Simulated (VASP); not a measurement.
# B9HN9Cl in VASP: notebook, part 2 of 2

VASP 6.6.1. The steps go on from the part before.

## 3. Single point, PBE

Contents of INCAR:

```
SYSTEM = B9HN9Cl
PREC = Accurate ; ENCUT = 520
EDIFF = 1E-7 ; ISMEAR = 0
SIGMA = 0.02 ; LREAL = Auto
LASPH = .TRUE. ; NELM = 100
ALGO = Fast ; ISIF = 2
LWAVE = .FALSE. ; LCHARG = .TRUE.
GGA = PE ; LELF = .TRUE.
LVHAR = .TRUE. ; NBANDS = 56
```

Contents of KPOINTS:

```
regular mesh
0
G
  2 2 1
  0 0 0
```

Contents of POSCAR:

```
B9HN9Cl
1.0
    7.5300000000      0.0000000000      0.0000000000
   -3.7650000000      6.5211710000      0.0000000000
    0.0000000000      0.0000000000     13.0000000000
B N Cl H
9 9 1 1
Direct
   -0.0010042594      0.0099827163      0.0748263846
   -0.0016903380      0.3412387131      0.0694096154
    0.0001673894      0.6723060935      0.0811482308
    0.3315180253      0.0073029829      0.0710100769
    0.3313636552      0.3410425827      0.0704256923
    0.3311813884      0.6741109841      0.0692808462
    0.6646669949      0.0077624095      0.0686786923
    0.6651347900      0.3409149982      0.0711865385
    0.6624099960      0.6734040558      0.0749162308
    0.2202530803      0.1186865058      0.0718833846
    0.2203886550      0.4520450392      0.0693387692
    0.2207344386      0.7853854775      0.0715795385
    0.5536644622      0.1187602656      0.0682393846
    0.5537248251      0.4521468614      0.0720153077
    0.5535593794      0.7853840974      0.0688158462
    0.8870408291      0.1188723620      0.0688631538
    0.8870348808      0.4516734801      0.0718843077
    0.8861370300      0.7863014173      0.0862873077
   -0.0155726224      0.6908398814      0.2859152308
   -0.0903466586      0.7647295248      0.2073725385
```

Potentials or basis: VASP PAW PBE potentials, release 64 (B, N, Cl, H).

Started as:

```
cat potpaw_PBE.64/B/POTCAR potpaw_PBE.64/N/POTCAR potpaw_PBE.64/Cl/POTCAR potpaw_PBE.64/H/POTCAR > POTCAR
mpirun -np 1 vasp_std > vasp.out
```

It took 3.5 min on 1 thread of Intel Xeon Platinum 8488C (Sapphire Rapids), shared host; peak memory 0.68 GiB.

Results (log left out):

| Quantity | Value |
| --- | --- |
| Free energy | -163.9937 eV |
| Largest force | 1.319 eV/Å |
| Band gap on the k mesh | 4.61 eV, direct |

Forces in eV/Å, atoms in the order of the input:
```
B   -0.001 -0.078 -0.058
B    0.007 -0.008  0.020
B   -0.164  0.088 -0.793
B   -0.018  0.023 -0.008
B    0.008 -0.003  0.024
B    0.012  0.003  0.021
B   -0.002 -0.002  0.028
B   -0.032 -0.003 -0.010
B    0.075  0.045 -0.058
N    0.001  0.005  0.006
N   -0.003 -0.001  0.010
N   -0.017 -0.003 -0.063
N   -0.008  0.007  0.043
N   -0.007 -0.001  0.006
N   -0.003  0.001  0.058
N   -0.003  0.000  0.056
N   -0.005  0.022 -0.066
N    0.072 -0.043 -0.561
Cl  -0.667  0.386  0.356
H    0.754 -0.437  0.990
```

Levels at points of the mesh, in eV from the valence-band top:
| k point | band 37 | band 38 | band 39 | band 40 | band 41 | band 42 | band 43 | band 44 |
| --- | --- | --- | --- | --- | --- | --- | --- | --- |
| (0.00, 0.00, 0.00) | -1.07 | -0.90 | -0.18 | 0.00 | 4.61 | 4.62 | 4.87 | 5.93 |
| (0.50, 0.00, 0.00) | -1.07 | -1.00 | -0.78 | -0.62 | 4.69 | 5.18 | 5.37 | 5.39 |
| (0.00, 0.50, 0.00) | -1.07 | -1.00 | -0.78 | -0.62 | 4.69 | 5.18 | 5.37 | 5.39 |
| (0.50, 0.50, 0.00) | -1.08 | -0.97 | -0.87 | -0.59 | 4.74 | 5.15 | 5.35 | 5.40 |

Caveat: the k mesh is coarse (spacing up to 0.48 Å⁻¹), so the values aren't converged.

## 4. Single point, PBE

Contents of INCAR:

```
PREC = Accurate
ENCUT = 520
EDIFF = 1E-6
ISMEAR = 0
SIGMA = 0.02
LREAL = Auto
LASPH = True
NELM = 100
ALGO = Fast
ISIF = 2
LWAVE = False
LCHARG = False
GGA = PE
NBANDS = 56
```

Contents of KPOINTS:

```
Automatic mesh
0
Gamma
  2 2 1
```

Contents of POSCAR:

```
B9HN9Cl
1.0
    7.5300000000      0.0000000000      0.0000000000
   -3.7650000000      6.5211710000      0.0000000000
    0.0000000000      0.0000000000     13.0000000000
B N Cl H
9 9 1 1
Direct
   -0.0009767643      0.0131577595      0.0747421538
   -0.0037996877      0.3408731346      0.0674496154
    0.0022528871      0.6673326002      0.0986632308
    0.3294069664      0.0050096831      0.0697519231
    0.3291544486      0.3402905705      0.0683210000
    0.3285600181      0.6732289339      0.0672849231
    0.6624856252      0.0069263634      0.0664819231
    0.6644127192      0.3400036589      0.0699634615
    0.6562846416      0.6704096550      0.0748634615
    0.2181175447      0.1175245980      0.0702420769
    0.2185188107      0.4509111937      0.0675603846
    0.2196444324      0.7845374703      0.0715515385
    0.5517777993      0.1176578562      0.0657436923
    0.5519191104      0.4513210894      0.0703733846
    0.5516189329      0.7841746521      0.0660323077
    0.8852378126      0.1178291445      0.0660370000
    0.8848776537      0.4497555730      0.0720170000
    0.8823220331      0.7871282627      0.0981029231
   -0.0001044054      0.6722235930      0.2748075385
   -0.1126388713      0.7839273039      0.1830873077
```

Started as:

```
cat potpaw_PBE.64/B/POTCAR potpaw_PBE.64/N/POTCAR potpaw_PBE.64/Cl/POTCAR potpaw_PBE.64/H/POTCAR > POTCAR
mpirun -np 1 vasp_std > vasp.out
```

It took 3.2 min on 1 thread of Intel Xeon Platinum 8488C (Sapphire Rapids), shared host; peak memory 0.69 GiB.

The run converged. Its results:

```yaml
Free_energy: -163.3463 eV
Largest_force: 0.047 eV/Å
Band_gap_on_the_k_mesh: 4.06 eV, indirect (least direct gap 4.15 eV)
```

Forces in eV/Å, atoms in the order of the input:
```
B   -0.002 -0.006 -0.010
B   -0.001 -0.003 -0.004
B   -0.006  0.005  0.019
B   -0.001  0.001 -0.005
B    0.002 -0.002 -0.001
B    0.004  0.004 -0.005
B    0.004 -0.002 -0.002
B   -0.003  0.003 -0.003
B    0.008  0.007  0.004
N   -0.004 -0.001  0.002
N   -0.003  0.002  0.002
N    0.002  0.001  0.001
N    0.002 -0.003  0.005
N   -0.002  0.000  0.001
N   -0.006 -0.001  0.001
N    0.002  0.003  0.003
N    0.003 -0.005 -0.007
N    0.013  0.017 -0.034
Cl  -0.003  0.000 -0.010
H   -0.009 -0.019  0.042
```

Levels at points of the mesh, in eV from the valence-band top:
| k point | band 36 | band 37 | band 38 | band 39 | band 40 | band 41 | band 42 | band 43 | band 44 | band 45 |
| --- | --- | --- | --- | --- | --- | --- | --- | --- | --- | --- |
| (0.00, 0.00, 0.00) | -1.15 | -0.51 | -0.44 | -0.18 | 0.00 | 4.33 | 4.51 | 4.73 | 5.30 | 6.01 |
| (0.50, 0.00, 0.00) | -1.35 | -1.19 | -0.46 | -0.20 | -0.11 | 4.27 | 4.65 | 5.06 | 5.22 | 5.51 |
| (0.00, 0.50, 0.00) | -1.35 | -1.19 | -0.46 | -0.20 | -0.11 | 4.27 | 4.66 | 5.05 | 5.22 | 5.51 |
| (0.50, 0.50, 0.00) | -1.26 | -1.25 | -0.47 | -0.14 | -0.08 | 4.06 | 4.81 | 5.05 | 5.24 | 5.50 |

Caveat: the k mesh is coarse (spacing up to 0.48 Å⁻¹), so the values aren't converged.

## 5. Single point, PBE

Contents of INCAR:

```
SYSTEM = B9HN9Cl
PREC     = Accurate       ! precision mode
ENCUT    = 520            ! plane-wave cutoff, eV
EDIFF    = 1E-6           ! SCF threshold, eV
ISMEAR   = 0              ! smearing method
SIGMA    = 0.02           ! smearing width, eV
LREAL    = Auto         
LASPH    = .True.         ! aspherical terms in the spheres
NELM     = 100            ! most SCF steps
ALGO     = Fast           ! electronic algorithm
ISIF     = 2              ! what is computed and relaxed
LWAVE    = .False.        ! write WAVECAR
LCHARG   = .True.         ! write CHGCAR
GGA      = PE             ! functional
LELF     = .True.         ! ELF
LVHAR    = .True.       
NBANDS   = 56             ! bands
```

Contents of KPOINTS:

```
regular mesh
0
Gamma
  2 2 1
  0 0 0
```

Contents of POSCAR:

```
B9HN9Cl
1.0
    7.5300000000      0.0000000000      0.0000000000
   -3.7650000000      6.5211710000      0.0000000000
    0.0000000000      0.0000000000     13.0000000000
B N Cl H
9 9 1 1
Direct
   -0.0022242370      0.0133897731      0.0728240769
   -0.0061847419      0.3406947924      0.0652966154
    0.0018389491      0.6648367295      0.1107901538
    0.3273266248      0.0031422271      0.0676629231
    0.3270334840      0.3396356268      0.0654011538
    0.3259719479      0.6728509343      0.0652893846
    0.6605340822      0.0061242068      0.0624694615
    0.6635271853      0.3393433480      0.0676746923
    0.6532774574      0.6688978099      0.0728271538
    0.2161731194      0.1165640343      0.0679326923
    0.2165259108      0.4501389398      0.0653793077
    0.2177316308      0.7838983213      0.0726286154
    0.5499822037      0.1166818045      0.0615665385
    0.5500991625      0.4504870368      0.0679410000
    0.5496875512      0.7831679310      0.0622348462
    0.8834977891      0.1169759235      0.0622483077
    0.8827638447      0.4489199869      0.0726415385
    0.8793106661      0.7873570560      0.1023078462
    0.0138492033      0.6527786191      0.2659353077
   -0.1329436757      0.7996709487      0.1820255385
```

Started as:

```
cat potpaw_PBE.64/B/POTCAR potpaw_PBE.64/N/POTCAR potpaw_PBE.64/Cl/POTCAR potpaw_PBE.64/H/POTCAR > POTCAR
mpirun -np 1 vasp_std > vasp.out
```

Run time: 3.4 min. Hardware: 1 thread of Intel Xeon Platinum 8488C (Sapphire Rapids), shared host; peak memory 0.7 GiB.

Results (log left out):

```yaml
Free_energy: -163.4011 eV
Largest_force: 0.024 eV/Å
Band_gap_on_the_k_mesh: 3.89 eV, indirect (least direct gap 4.10 eV)
```

Forces in eV/Å, atoms in the order of the input:
```
B    0.007  0.004 -0.008
B   -0.003  0.003 -0.004
B   -0.015  0.006  0.017
B   -0.007 -0.006 -0.006
B    0.001 -0.002 -0.004
B   -0.009  0.005 -0.004
B    0.002 -0.002 -0.005
B   -0.001  0.005 -0.007
B    0.001 -0.011 -0.010
N   -0.003 -0.001  0.005
N    0.001  0.000  0.001
N    0.017  0.001  0.001
N    0.003 -0.001  0.003
N    0.000  0.007  0.005
N    0.003  0.002  0.003
N    0.000 -0.004  0.002
N    0.007 -0.011  0.000
N    0.005 -0.003  0.008
Cl  -0.008  0.006 -0.020
H   -0.002  0.000  0.024
```

Levels at points of the mesh, in eV from the valence-band top:
```tsv
k point	band 36	band 37	band 38	band 39	band 40	band 41	band 42	band 43	band 44	band 45
(0.00, 0.00, 0.00)	-1.52	-0.83	-0.75	-0.37	0.00	4.33	4.33	4.71	5.44	5.78
(0.50, 0.00, 0.00)	-1.36	-1.22	-0.79	-0.43	-0.31	4.24	4.58	5.02	5.21	5.43
(0.00, 0.50, 0.00)	-1.36	-1.22	-0.79	-0.43	-0.31	4.24	4.58	5.02	5.21	5.43
(0.50, 0.50, 0.00)	-1.27	-1.18	-0.81	-0.40	-0.21	3.89	4.77	5.02	5.24	5.40
```

Caveat: the k mesh is coarse (spacing up to 0.48 Å⁻¹), so the values aren't converged.
